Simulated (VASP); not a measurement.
A VASP calculation is set up with these files.

**INCAR**
```
SYSTEM = SnS2
PREC = Accurate
ENCUT = 400
EDIFF = 1E-6
NELM = 100
ALGO = Normal
LREAL = .FALSE.
LASPH = .TRUE.
ISMEAR = 0
SIGMA = 0.05
GGA = PE
LMAXMIX = 4
LWAVE = .FALSE.
LCHARG = .FALSE.
ISIF = 2
```

### KPOINTS
```
Automatic mesh
0
Gamma
6 6 4
0 0 0
```

POSCAR:
```
SnS2
1
    1.8250000000    -3.1609930000     0.0000000000
    1.8250000000     3.1609930000     0.0000000000
    0.0000000000     0.0000000000     5.9000000000
Sn S
1 2
Cartesian
  0.0000000000   0.0000000000   0.0000000000
  0.3333330000   0.6666670000   0.2500000000
  0.6666670000   0.3333330000   0.7500000000
```

POTCAR, in this order: Sn_d S (PBE.64 set). Program: vasp_std.

The resulting files:

File standard output:
```
 POSCAR found type information on POSCAR SnS
 POSCAR found :  2 types and       3 ions
 Reading from existing POTCAR
 Reading from existing POTCAR
 LDA part: xc-table for (Slater+PW92), standard interpolation

 -----------------------------------------------------------------------------
|                                                                             |
|           W    W    AA    RRRRR   N    N  II  N    N   GGGG   !!!           |
|           W    W   A  A   R    R  NN   N  II  NN   N  G    G  !!!           |
|           W    W  A    A  R    R  N N  N  II  N N  N  G       !!!           |
|           W WW W  AAAAAA  RRRRR   N  N N  II  N  N N  G  GGG   !            |
|           WW  WW  A    A  R   R   N   NN  II  N   NN  G    G                |
|           W    W  A    A  R    R  N    N  II  N    N   GGGG   !!!           |
|                                                                             |
|     The distance between some ions is very small. Please check the          |
|     nearest-neighbor list in the OUTCAR file.                               |
|     I HOPE YOU KNOW WHAT YOU ARE DOING!                                     |
|                                                                             |
 -----------------------------------------------------------------------------

 POSCAR, INCAR and KPOINTS ok, starting setup
 WAVECAR not read
 entering main loop
       N       E                     dE             d eps       ncg     rms          rms(c)
DAV:   1     0.887216189089E+03    0.88722E+03   -0.15480E+04  3125   0.215E+03
DAV:   2     0.623314791772E+03   -0.26390E+03   -0.25899E+03  3448   0.527E+02
DAV:   3     0.577788390225E+03   -0.45526E+02   -0.45156E+02  3642   0.183E+02
DAV:   4     0.574392697061E+03   -0.33957E+01   -0.33878E+01  4371   0.525E+01
DAV:   5     0.574280627406E+03   -0.11207E+00   -0.11203E+00  4280   0.888E+00    0.276E+03
DAV:   6     0.598798541029E+03    0.24518E+02   -0.55212E+01  4235   0.653E+01    0.913E+02
DAV:   7     0.601264036107E+03    0.24655E+01   -0.17095E+01  4355   0.360E+01    0.146E+02
DAV:   8     0.601535675237E+03    0.27164E+00   -0.25024E+00  3416   0.142E+01    0.556E+01
DAV:   9     0.601531865323E+03   -0.38099E-02   -0.21701E-01  3880   0.393E+00    0.161E+01
DAV:  10     0.601536647360E+03    0.47820E-02   -0.18114E-02  3912   0.110E+00    0.957E+00
DAV:  11     0.601534917603E+03   -0.17298E-02   -0.79985E-03  3042   0.754E-01    0.451E+00
DAV:  12     0.601534792704E+03   -0.12490E-03   -0.31507E-03  4122   0.443E-01    0.187E+00
DAV:  13     0.601534792070E+03   -0.63377E-06   -0.20632E-04  2930   0.154E-01    0.150E+00
DAV:  14     0.601534773863E+03   -0.18208E-04   -0.51808E-04  3446   0.252E-01    0.656E-01
DAV:  15     0.601534761796E+03   -0.12067E-04   -0.10197E-04  4080   0.772E-02    0.666E-01
DAV:  16     0.601534766163E+03    0.43670E-05   -0.10148E-05  3163   0.429E-02    0.241E-01
DAV:  17     0.601534761980E+03   -0.41826E-05   -0.17336E-05  3296   0.425E-02    0.240E-01
DAV:  18     0.601534760754E+03   -0.12261E-05   -0.47975E-06  2389   0.321E-02    0.622E-02
DAV:  19     0.601534760469E+03   -0.28545E-06   -0.11566E-06  2448   0.100E-02
   1 F= 0.60153476E+03 E0= 0.60153604E+03  d E =-.255254E-02
```

OUTCAR:
```
------------------------ aborting loop because EDIFF is reached ----------------------------------------
  FORCE on cell =-STRESS in cart. coord.  units (eV):
  Direction    XX          YY          ZZ          XY          YZ          ZX
  --------------------------------------------------------------------------------------
  Total      408.1672482    684.3725616    564.5983007    189.4743651     61.8289510    473.0738548
  in kB     9606.8348691  16107.7455789  13288.6768004   4459.5663801   1455.2380790  11134.5102374
  external PRESSURE =   13001.0857495 kB  Pullay stress =       0.0000000 kB
  volume of cell :       68.07
      direct lattice vectors                 reciprocal lattice vectors
     1.825000000 -3.160993000  0.000000000     0.273972603 -0.158178142  0.000000000
     1.825000000  3.160993000  0.000000000     0.273972603  0.158178142  0.000000000
     0.000000000  0.000000000  5.900000000     0.000000000  0.000000000  0.169491525
  FREE ENERGIE OF THE ION-ELECTRON SYSTEM (eV)
  ---------------------------------------------------
  free  energy   TOTEN  =       601.5347604687 eV

  energy  without entropy=      601.5373130103  energy(sigma->0) =      601.53603674
```
(Selected blocks of OUTCAR.)

Q: From input and log, find the fault in this run and mend it.

A: The cause: fractional coordinates stand under the word Cartesian. The run ends without an error. Against the sound run, the energy per atom (σ→0) increases by 204.896 eV/atom; the pressure rises by 1296.93 GPa; the band gap decreases by 1.47 eV. To mend it, correct POSCAR.
**POSCAR**
```
SnS2
1
    1.8250000000    -3.1609930000     0.0000000000
    1.8250000000     3.1609930000     0.0000000000
    0.0000000000     0.0000000000     5.9000000000
Sn S
1 2
Direct
  0.0000000000   0.0000000000   0.0000000000
  0.3333330000   0.6666670000   0.2500000000
  0.6666670000   0.3333330000   0.7500000000
```
The mended run (PBE GGA, plane waves, VASP's PBE PAW potentials (set 64)) converges, and its OSZICAR ends with
```
   1 F= -.13151204E+02 E0= -.13151204E+02  d E =-.400158E-13
```

The compound is SnS2 in the 1T layered structure. The cell was not relaxed at this level.
